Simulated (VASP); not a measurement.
# CsO (rock salt type) (Fm-3m) in VASP: a series of runs

CsO (rock salt type) is run at these levels: PBE; tasks: single point.

Program: VASP 6.6.1. These are calculated values, not measurements. Logs are shortened: lines on timing, memory, paths and dates and some standing lists are left out, and cuts for length are marked.

## 1. The cell of the first run

Symmetry: Fm-3m, No. 225, cubic system. Conventional cell: a = 5.851 Å, b = 5.851 Å, c = 5.851 Å, α = 90.00°, β = 90.00°, γ = 90.00°. Within 3.9 Å of Cs (site symmetry m-3m) lie 6 O at 2.93 Å. Within 3.9 Å of O (site symmetry m-3m) lie 6 Cs at 2.93 Å.

## 2. Single point, PBE

Input file INCAR:

```
SYSTEM = CsO
PREC     = Accurate       ! precision mode
ENCUT    = 600            ! plane-wave cutoff, eV
EDIFF    = 1E-6           ! SCF threshold, eV
ISMEAR   = -1             ! smearing method
SIGMA    = 0.06122561905347299 ! smearing width, eV
LREAL    = .FALSE.        ! projectors in reciprocal space
LASPH    = .TRUE.         ! aspherical terms in the spheres
NELM     = 120            ! most SCF steps
ALGO     = Normal         ! electronic algorithm
ISIF     = 2              ! what is computed and relaxed
LWAVE    = .FALSE.        ! write WAVECAR
LCHARG   = .FALSE.        ! write CHGCAR
GGA      = PE             ! functional
NBANDS   = 14             ! bands
GGA_COMPAT= .FALSE.
```

Input file KPOINTS:

```
regular mesh
0
G
  11 11 11
  0 0 0
```

Input file POSCAR:

```
CsO
1.0
    0.0000000000      2.9255161962      2.9255161962
    2.9255161962      0.0000000000      2.9255161962
    2.9255161962      2.9255161962      0.0000000000
Cs O
1 1
Direct
    0.0000000000      0.0000000000      0.0000000000
    0.5000000000      0.5000000000      0.5000000000
```

Potentials or basis: VASP PAW PBE potentials, release 64 (Cs_sv, O).

Launch:

```sh
> cat potpaw_PBE.64/Cs_sv/POTCAR potpaw_PBE.64/O/POTCAR > POTCAR
> mpirun -np 1 vasp_std > vasp.out
```

OUTCAR:

```text
SYSTEM = CsO
   PREC = Accurate
   ENCUT = 600
   EDIFF = 1E-6
   ISMEAR = -1
   LREAL = .FALSE.
   LASPH = .TRUE.
   NELM = 120
   ISIF = 2
   GGA = PE

 ion  position               nearest neighbor table
   1  0.000  0.000  0.000-
   2  0.500  0.500  0.500-

  LATTYP: Found a face centered cubic cell.
 ALAT       =     5.8510323924

  Lattice vectors:

 A1 = (   0.0000000000,   2.9255161962,   2.9255161962)
 A2 = (   2.9255161962,   0.0000000000,   2.9255161962)
 A3 = (   2.9255161962,   2.9255161962,   0.0000000000)

Analysis of symmetry for initial positions (statically):
=====================================================================
 Subroutine PRICEL returns:
 Original cell was already a primitive cell.

 Routine SETGRP: Setting up the symmetry group for a
 face centered cubic supercell.

 Subroutine GETGRP returns: Found 48 space group operations
 (whereof 48 operations were pure point group operations)
 out of a pool of 48 trial point group operations.

The static configuration has the point symmetry O_h .

Analysis of symmetry for dynamics (positions and initial velocities):
=====================================================================
 Subroutine PRICEL returns:
 Original cell was already a primitive cell.

 Routine SETGRP: Setting up the symmetry group for a
 face centered cubic supercell.

 Subroutine GETGRP returns: Found 48 space group operations
 (whereof 48 operations were pure point group operations)
 out of a pool of 48 trial point group operations.

The dynamic configuration has the point symmetry O_h .

 Subroutine INISYM returns: Found 48 space group operations
 (whereof 48 operations are pure point group operations),
 and found     1 'primitive' translations

----------------------------------------------------------------------------------------

                                     Primitive cell

  volume of cell :      50.0769

  direct lattice vectors                    reciprocal lattice vectors
     0.000000000  2.925516196  2.925516196    -0.170910009  0.170910009  0.170910009
     2.925516196  0.000000000  2.925516196     0.170910009 -0.170910009  0.170910009
     2.925516196  2.925516196  0.000000000     0.170910009  0.170910009 -0.170910009

  length of vectors
     4.137304682  4.137304682  4.137304682     0.296024819  0.296024819  0.296024819

  position of ions in fractional coordinates (direct lattice)
     0.000000000  0.000000000  0.000000000
     0.500000000  0.500000000  0.500000000

  ion indices of the primitive-cell ions
   primitive index   ion index
                 1           1
                 2           2

----------------------------------------------------------------------------------------

 KPOINTS: regular mesh

Automatic generation of k-mesh.
 Grid dimensions read from file:
 generate k-points for:   11   11   11

 Generating k-lattice:

  Cartesian coordinates                     Fractional coordinates (reciprocal lattice)
    -0.015537274  0.015537274  0.015537274     0.090909091  0.000000000  0.000000000
     0.015537274 -0.015537274  0.015537274     0.000000000  0.090909091  0.000000000
     0.015537274  0.015537274 -0.015537274     0.000000000  0.000000000  0.090909091

  Length of vectors
     0.026911347  0.026911347  0.026911347

  Shift w.r.t. Gamma in fractional coordinates (k-lattice)
     0.000000000  0.000000000  0.000000000

 Subroutine IBZKPT returns following result:
 ===========================================

 Found     56 irreducible k-points:

 Following reciprocal coordinates:
            Coordinates               Weight
  0.000000  0.000000  0.000000      1.000000
  0.090909  0.000000  0.000000      8.000000
  0.181818  0.000000  0.000000      8.000000
  0.272727  0.000000  0.000000      8.000000
  0.363636  0.000000  0.000000      8.000000
  0.454545  0.000000  0.000000      8.000000
[... 16 lines left out ...]
 -0.272727  0.181818  0.000000     24.000000
 -0.181818  0.181818  0.000000     12.000000
 [... further k-points ...]
   k-points           NKPTS =     56   k-points in BZ     NKDIM =     56   number of bands    NBANDS=     14
   number of dos      NEDOS =    301   number of ions     NIONS =      2
   total plane-waves  NPLWV =  46656
   dimension x,y,z NGX =    36 NGY =   36 NGZ =   36
   dimension x,y,z NGXF=    72 NGYF=   72 NGZF=   72
   ions per type =               1   1
   NGX,Y,Z   is equivalent  to a cutoff of  14.47, 14.47, 14.47 a.u.
   NGXF,Y,Z  is equivalent  to a cutoff of  28.93, 28.93, 28.93 a.u.
 SYSTEM =  CsO
   PREC   = accura    normal or accurate (medium, high low for compatibility)
   ISTART =      0    job   : 0-new  1-cont  2-samecut
   ICHARG =      2    charge: 1-file 2-atom 10-const
   ISPIN  =      1    spin polarized calculation?
   LNONCOLLINEAR =      F non collinear calculations
   LSORBIT =      F    spin-orbit coupling
   LASPH  =      T    aspherical Exc in radial PAW
   ENCUT  =  600.0 eV  44.10 Ry    6.64 a.u.   8.26  8.26  8.26*2*pi/ulx,y,z
   NELM   =    120;   NELMIN=  2; NELMDL= -5     # of ELM steps
   EDIFF  = 0.1E-05   stopping-criterion for ELM
   LREAL  =      F    real-space projection
   EDIFFG = 0.1E-04   stopping-criterion for IOM
   NSW    =      0    number of steps for IOM
   IBRION =     -1    ionic relax: 0-MD 1-quasi-New 2-CG
   NFREE  =      0    steps in history (QN), initial steepest desc. (CG)
   ISIF   =      2    stress and relaxation
   ISYM   =      2    0-nonsym 1-usesym 2-fastsym
   POTIM  = 0.5000    time-step for ionic-motion
   TEBEG  =    0.0;   TEEND  =   0.0 temperature during run
   PSTRESS=    0.0 pullay stress
   NELECT =      15.0000    total number of electrons
   NUPDOWN=      -1.0000    fix difference up-down
   EMIN   =  10.00;   EMAX   =-10.00  energy-range for DOS
   EFERMI =   0.00;   METHOD = LEGACY
   ISMEAR =    -1;   SIGMA  =   0.06  broadening in eV -4-tet -1-fermi 0-gaus
   EFERMI_NEDOS =   21; number of points for ismear=-14 and -15
   IALGO  =     38    algorithm
   IMIX   =      4    mixing-type and parameters
     AMIX     =   0.40;   BMIX     =  1.00
     AMIX_MAG =   1.60;   BMIX_MAG =  1.00
  volume/ion in A,a.u.               =      25.04       168.97
  Fermi-wavevector in a.u.,A,eV,Ry     =   1.095366  2.069942 16.324645  1.199828
  Thomas-Fermi vector in A             =   2.231689
   LORBIT       =      0    0 simple, 1 ext, 2 COOP (PROOUT), +10 PAW based schemes
   GGA     = PE    functional components
   LHFCALC =     F    Hartree Fock is set to
   AEXX    =    0.0000 exact exchange contribution
   IVDW    =     0    specifies the selected vdW correction
   LEPSILON=     F    determine dielectric tensor
   LRPA    =     F    only Hartree local field effects (RPA)
 non-spin polarized calculation
  energy-cutoff  :      600.00
  volume of cell :       50.08
 maximum number of plane-waves:      1695
 NGX is ok and might be reduce to    36
   NGX = 17   NGY = 17   NGZ = 17

 number of electron      15.0000000 magnetization

 Free energy of the ion-electron system (eV)
  ---------------------------------------------------
  ext. energy  EPLUGINS =         0.00000000
  ---------------------------------------------------
  free energy    TOTEN  =        -6.79319063 eV

  energy without entropy =       -6.73574718  energy(sigma->0) =       -6.76446890

 E-fermi :   0.2834     XC(G=0):  -8.9031

 val. band max:        0.2829165722   @ k =  -0.1818   0.2727   0.0909
 cond. band min:       0.2848494587   @ k =  -0.2727   0.2727   0.0909
 fundamental gap:      0.0019328865
 Fermi energy:         0.2834339008

 k-point     1 :       0.0000    0.0000    0.0000
  band No.  band energies     occupation
      1     -19.4246      2.00000
      2     -14.6127      2.00000
      3      -5.4764      2.00000
      4      -5.4764      2.00000
      5      -5.4764      2.00000
      6       0.1111      1.88685
      7       0.1111      1.88685
      8       0.1111      1.88685
      9       5.5301      0.00000
     10       7.4381      0.00000
     11       7.4381      0.00000
     12       7.4381      0.00000
     13       9.5635      0.00000
     14       9.5635      0.00000

 k-point     2 :       0.0909    0.0000    0.0000
  band No.  band energies     occupation
      1     -19.3998      2.00000
      2     -14.6404      2.00000
      3      -5.5423      2.00000
      4      -5.4817      2.00000
      5      -5.4817      2.00000
      6       0.0181      1.97410
      7       0.0497      1.95697
      8       0.0497      1.95697
      9       5.8059      0.00000
     10       7.3103      0.00000
     11       7.5717      0.00000
     12       7.5717      0.00000
     13       9.6966      0.00000
     14       9.6966      0.00000

 k-point     3 :       0.1818    0.0000    0.0000
  band No.  band energies     occupation
      1     -19.3315      2.00000
      2     -14.7166      2.00000
      3      -5.7144      2.00000
      4      -5.4954      2.00000
      5      -5.4954      2.00000
      6      -0.2006      1.99926
      7      -0.1096      1.99675
      8      -0.1096      1.99675
      9       6.3883      0.00000
     10       7.2794      0.00000
     11       7.9448      0.00000
     12       7.9448      0.00000
     13      10.0763      0.00000
     14      10.0763      0.00000
[... 324 lines left out ...]
 k-point    23 :      -0.2727    0.1818    0.0000
  band No.  band energies     occupation
      1     -19.1310      2.00000
      2     -14.9053      2.00000
      3      -6.1448      2.00000
      4      -5.9356      2.00000
      5      -5.5048      2.00000
      6      -0.6268      2.00000
      7      -0.5404      2.00000
      8       0.1998      1.59321
      9       6.9169      0.00000
     10       7.8520      0.00000
     11       8.9806      0.00000
     12       9.3303      0.00000
     13      11.1048      0.00000
     14      12.4615      0.00000

 k-point    24 :      -0.1818    0.1818    0.0000
  band No.  band energies     occupation
      1     -19.2104      2.00000
      2     -14.8338      2.00000
      3      -5.9114      2.00000
      4      -5.8579      2.00000
      5      -5.4472      2.00000
      6      -0.5622      2.00000
      7      -0.4745      1.99999
      8       0.2100      1.53659
      9       6.8617      0.00000
     10       7.3323      0.00000
     11       8.4245      0.00000
     12       9.0511      0.00000
     13      10.7207      0.00000
     14      11.1751      0.00000

 [... further k-points ...]

------------------------ aborting loop because EDIFF is reached ----------------------------------------

  FORCE on cell =-STRESS in cart. coord.  units (eV):
  Direction    XX          YY          ZZ          XY          YZ          ZX
  --------------------------------------------------------------------------------------
  -------------------------------------------------------------------------------------
  Total        0.4939576      0.4939576      0.4939576     -0.0000000     -0.0000000      0.0000000
  in kB       15.8038453     15.8038453     15.8038453     -0.0000000     -0.0000000      0.0000000
  external PRESSURE =      15.8038453 kB  Pullay stress =       0.0000000 kB

 VOLUME and BASIS-vectors are now :
 -----------------------------------------------------------------------------
  energy-cutoff  :      600.00
  volume of cell :       50.08
      direct lattice vectors                 reciprocal lattice vectors
     0.000000000  2.925516196  2.925516196    -0.170910009  0.170910009  0.170910009
     2.925516196  0.000000000  2.925516196     0.170910009 -0.170910009  0.170910009
     2.925516196  2.925516196  0.000000000     0.170910009  0.170910009 -0.170910009

 POSITION                                       TOTAL-FORCE (eV/Angst)
 -----------------------------------------------------------------------------------
      0.00000      0.00000      0.00000         0.000000      0.000000     -0.000000
      2.92552      2.92552      2.92552        -0.000000     -0.000000      0.000000
 -----------------------------------------------------------------------------------
    total drift:                                0.000000      0.000000      0.000000

  FREE ENERGIE OF THE ION-ELECTRON SYSTEM (eV)
  ---------------------------------------------------
  free  energy   TOTEN  =        -6.7931906339 eV

  energy  without entropy=       -6.7357471753  energy(sigma->0) =       -6.76446890
```

Run time: 32 s. Hardware: 1 thread of Intel Xeon (Emerald Rapids), shared host; peak memory 0.22 GiB.

Results:

```yaml
Free_energy: -6.7932 eV
Pressure: 1.6 GPa
Band_gap_on_the_k_mesh: zero (an odd number of electrons rules out a gap without spin polarisation)
```

Caveat: spin-orbit coupling is left out, which moves the levels of the heavy elements; an odd number of electrons without spin polarisation forces a metal; a magnetic or distorted state may lie lower.

## 3. Single point, PBE

This run uses another cell than the first one, of 27.17 Å³/atom.

Input file INCAR:

```
SYSTEM = CsO
PREC     = Accurate       ! precision mode
ENCUT    = 600            ! plane-wave cutoff, eV
EDIFF    = 1E-6           ! SCF threshold, eV
ISMEAR   = -1             ! smearing method
SIGMA    = 0.06122561905347299 ! smearing width, eV
LREAL    = .False.        ! projectors in reciprocal space
LASPH    = .True.         ! aspherical terms in the spheres
NELM     = 120            ! most SCF steps
ALGO     = Normal         ! electronic algorithm
ISIF     = 2              ! what is computed and relaxed
LWAVE    = .False.        ! write WAVECAR
LCHARG   = .False.        ! write CHGCAR
GGA      = PE             ! functional
NBANDS   = 14             ! bands
GGA_COMPAT= .False.
```

Input file KPOINTS:

```
regular mesh
0
Gamma
  11 11 11
  0 0 0
```

Input file POSCAR:

```
CsO
1.0
    0.0000000000      3.0062605157      3.0062605157
    3.0062605157      0.0000000000      3.0062605157
    3.0062605157      3.0062605157      0.0000000000
Cs O
1 1
Direct
    0.0000000000      0.0000000000      0.0000000000
    0.5000000000      0.5000000000      0.5000000000
```

Potentials or basis: VASP PAW PBE potentials, release 64 (Cs_sv, O).

Launch:

```sh
> cat potpaw_PBE.64/Cs_sv/POTCAR potpaw_PBE.64/O/POTCAR > POTCAR
> mpirun -np 1 vasp_std > vasp.out
```

It took 38 s on 1 thread of Intel Xeon 8481C, shared host; peak memory 0.23 GiB.

Results (log left out):

* Free energy: -6.8115 eV
* Pressure: -0.2 GPa
* Band gap on the k mesh: zero (an odd number of electrons rules out a gap without spin polarisation)

Levels at points of the mesh, in eV from the Fermi level:
```tsv
k point	band 6	band 7	band 8	band 9	band 10	band 11
(0.00, 0.00, 0.00)	-0.11	-0.11	-0.11	4.91	7.11	7.11
```

Caveat: spin-orbit coupling is left out, which moves the levels of the heavy elements; an odd number of electrons without spin polarisation forces a metal; a magnetic or distorted state may lie lower.

## 4. Single point, PBE

This run uses another cell than the first one, of 26.10 Å³/atom.

Input file INCAR:

```
PREC = Accurate ; ENCUT = 600
EDIFF = 1E-6 ; ISMEAR = -1
SIGMA = 0.06122561905347299 ; LREAL = False
LASPH = True ; NELM = 120
ALGO = Normal ; ISIF = 2
LWAVE = False ; LCHARG = True
GGA = PE ; LELF = True
LVHAR = True ; NBANDS = 14
GGA_COMPAT = False
```

Input file KPOINTS:

```
regular mesh
0
Gamma
  11 11 11
```

Input file POSCAR:

```
CsO
1.0
    0.0000000000      2.9664378066      2.9664378066
    2.9664378066      0.0000000000      2.9664378066
    2.9664378066      2.9664378066      0.0000000000
Cs O
1 1
Direct
    0.0000000000      0.0000000000      0.0000000000
    0.5000000000      0.5000000000      0.5000000000
```

Launch:

```sh
> cat potpaw_PBE.64/Cs_sv/POTCAR potpaw_PBE.64/O/POTCAR > POTCAR
> mpirun -np 1 vasp_std > vasp.out
```

Wall time 57 s (1 thread of AMD EPYC (Zen 3), shared host); peak memory 0.2 GiB.

It converged, with:

```
Free energy            : -6.8085 eV
Pressure               : 0.5 GPa
Band gap on the k mesh : zero (an odd number of electrons rules out a gap without spin polarisation)
```

Levels at points of the mesh, in eV from the Fermi level:
```
           k point  band 4  band 5  band 6  band 7  band 8  band 9  band 10  band 11  band 12  band 13
(0.00, 0.00, 0.00)   -5.81   -5.81   -0.14   -0.14   -0.14    5.07     7.14     7.14     7.14     9.18
```

Caveat: spin-orbit coupling is left out, which moves the levels of the heavy elements; an odd number of electrons without spin polarisation forces a metal; a magnetic or distorted state may lie lower.

## 5. Single point, PBE

This run uses another cell than the first one, of 27.17 Å³/atom.

Input file INCAR:

```
ALGO = Normal ; EDIFF = 1E-6
ENCUT = 600 ; GGA = PE
GGA_COMPAT = False ; ISIF = 2
ISMEAR = -1 ; LASPH = True
LCHARG = False ; LREAL = False
LWAVE = False ; NBANDS = 14
NELM = 120 ; PREC = Accurate
SIGMA = 0.06122561905347299
```

Input file KPOINTS:

```
k-points
0
Gamma
  11 11 11
```

Input file POSCAR:

```
CsO
1.0
    0.0000000000      3.0062605157      3.0062605157
    3.0062605157      0.0000000000      3.0062605157
    3.0062605157      3.0062605157      0.0000000000
Cs O
1 1
Direct
    0.0000000000      0.0000000000      0.0000000000
    0.5000000000      0.5000000000      0.5000000000
```

Launch:

```sh
> cat potpaw_PBE.64/Cs_sv/POTCAR potpaw_PBE.64/O/POTCAR > POTCAR
> mpirun -np 1 vasp_std > vasp.out
```

It took 72 s on 1 thread of Intel Xeon 8481C, shared host; peak memory 0.23 GiB.

It converged, with:

```
Free energy            : -6.8115 eV
Pressure               : -0.2 GPa
Band gap on the k mesh : zero (an odd number of electrons rules out a gap without spin polarisation)
```

Levels at points of the mesh, in eV from the Fermi level:
```
           k point  band 5  band 6  band 7  band 8  band 9  band 10  band 11  band 12
(0.00, 0.00, 0.00)   -5.87   -0.11   -0.11   -0.11    4.91     7.11     7.11     7.11
```

Caveat: spin-orbit coupling is left out, which moves the levels of the heavy elements; an odd number of electrons without spin polarisation forces a metal; a magnetic or distorted state may lie lower.

## 6. Summary

| cell | gap on the mesh (eV) | pressure (GPa) |
| --- | --- | --- |
| a = 4.137 Å, angles 60.0°, 2 atoms | none | 1.6 |
| a = 4.251 Å, angles 60.0°, 2 atoms | none | -0.2 |
| a = 4.195 Å, angles 60.0°, 2 atoms | none | 0.5 |

Alike in all rows: task single point; level PBE; potentials or basis VASP PAW PBE potentials, release 64 (Cs_sv, O); no spin polarisation; k mesh 11 × 11 × 11; cutoff (eV) 600; smearing fermi-dirac 0.0612256 eV.

Caveats: spin-orbit coupling is left out, which moves the levels of the heavy elements; an odd number of electrons without spin polarisation forces a metal; a magnetic or distorted state may lie lower.

Absolute energies hang on the potentials; compare differences alone.
